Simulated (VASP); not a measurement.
A convergence study with VASP on GdN (rock salt): a few settings are varied, all else stays as given below, so the limit is that of these other settings. The cell's lengths are 1 % over those of the tabulated start and one atom is moved, so it is off equilibrium.

```yaml
crystal:
  lattice:
    - [0.00000, 2.51490, 2.51490]
    - [2.51490, 0.00000, 2.51490]
    - [2.51490, 2.51490, 0.00000]
  atoms:
    - { symbol: Gd, position: [0.00000, 0.00000, 0.00000] }
    - { symbol: N, position: [0.48795, 0.51205, 0.51205] }
```

The numbers are results of PBE GGA, VASP's PBE PAW potentials (set 64) (plane waves; VASP 6.6.1), not measurements. The last row used: 700 eV cut-off, 8×8×8 Γ-centred mesh, Gaussian smearing of 0.050 eV, potentials Gd_3 N.

The 4f electrons are frozen in the core of the lanthanide potential, so 4f levels, which can set the real gap, and their magnetism are missing.

| setting | E (eV/atom) | pressure (GPa) | largest force (eV/Å) | electronic steps |
|---|---|---|---|---|
| ALGO = Normal, EDIFF = 1E-2 | -8.0777 | -3.98 | 0.012 | 9 |
| ALGO = Normal, EDIFF = 1E-3 | -8.0778 | -4.47 | 0.001 | 10 |
| ALGO = Normal, EDIFF = 1E-4 | -8.0778 | -4.32 | 0.004 | 11 |
| ALGO = Normal, EDIFF = 1E-5 | -8.0778 | -4.32 | 0.004 | 12 |
| ALGO = Normal, EDIFF = 1E-6 | -8.0778 | -4.29 | 0.004 | 13 |
| ALGO = Normal, EDIFF = 1E-8 | -8.0778 | -4.29 | 0.004 | 16 |
| ALGO = Normal, EDIFF = 1E-9 | -8.0778 | -4.29 | 0.004 | 18 |
| ALGO = Fast, EDIFF = 1E-2 | -8.0776 | -4.04 | 0.006 | 9 |
| ALGO = Fast, EDIFF = 1E-3 | -8.0777 | -3.60 | 0.006 | 10 |
| ALGO = Fast, EDIFF = 1E-4 | -8.0778 | -4.39 | 0.004 | 12 |
| ALGO = Fast, EDIFF = 1E-5 | -8.0778 | -4.29 | 0.004 | 13 |
| ALGO = Fast, EDIFF = 1E-6 | -8.0778 | -4.29 | 0.004 | 15 |
| ALGO = Fast, EDIFF = 1E-7 | -8.0778 | -4.29 | 0.004 | 16 |
| ALGO = Fast, EDIFF = 1E-8 | -8.0778 | -4.29 | 0.004 | 18 |
| ALGO = Fast, EDIFF = 1E-9 | -8.0778 | -4.29 | 0.004 | 20 |
| ALGO = All, EDIFF = 1E-2 | -8.0773 | -4.29 | 0.000 | 10 |
| ALGO = All, EDIFF = 1E-3 | -8.0777 | -4.21 | 0.007 | 11 |
| ALGO = All, EDIFF = 1E-4 | -8.0778 | -4.30 | 0.003 | 13 |
| ALGO = All, EDIFF = 1E-5 | -8.0778 | -4.28 | 0.004 | 15 |
| ALGO = All, EDIFF = 1E-6 | -8.0778 | -4.29 | 0.004 | 16 |
| ALGO = All, EDIFF = 1E-7 | -8.0778 | -4.29 | 0.004 | 18 |
| ALGO = All, EDIFF = 1E-8 | -8.0778 | -4.29 | 0.004 | 20 |
| ALGO = All, EDIFF = 1E-9 | -8.0778 | -4.29 | 0.004 | 21 |

Left out are rungs that failed or repeat a setting and relaxations that didn't move; long series are thinned to 24 rows.

The compound is GdN in the rock salt structure. The cell was not relaxed at this level, it is distorted from the ideal structure.
